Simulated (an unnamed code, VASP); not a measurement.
Te2W in VASP and in the unnamed code

```
CELL_PARAMETERS angstrom
3.41127 0.00000 0.00000
-1.70564 2.95425 0.00000
0.00000 0.00000 25.32000
ATOMIC_POSITIONS crystal
Te 0.66667 0.33333 0.29681
Te 0.66667 0.33333 0.44221
W 0.33333 0.66667 0.36957
```

Alike in both runs: task single point; functional HSE06; k mesh 6 × 6 × 1; occupations gaussian, width 0.04 eV; no spin polarisation.

```csv
,VASP,unnamed code
version,VASP 6.6.1,unnamed code
potentials or method,"VASP PAW PBE potentials, release 64 (Te, W_sv)","scalar-relativistic, plane waves, PAW"
plane-wave cutoff (eV),520,420
valence electrons in the cell,26,46
```

```tsv
	VASP	unnamed code	unnamed code less VASP
gap on the k mesh at the Fermi level (eV)	1.70	1.72	+0.013
least direct gap on the mesh (eV)	2.01	2.01	+0.006
```

The functional is the same, so the differences come from potentials, cutoffs and numerics. The two sets of potentials don't hold the same shells in valence. The unnamed code warned: «xc_potential_rough_in_thin_density».

Caveats: spin-orbit coupling is left out, which moves the levels of the heavy elements.

Cost of the runs:

- unnamed code: 43 s of wall time on 2 threads of an Intel Xeon 6975P-C (Granite Rapids), started by `dft run input.yaml --threads 2 --pin off --max-ram 5120MiB --backend cpu --events-out ev --progress --plain --runs-dir out`.

Each time is that of a single run on a host shared with other jobs, which can slow it. A time includes anything else that the run computed. The unnamed code was a development build.
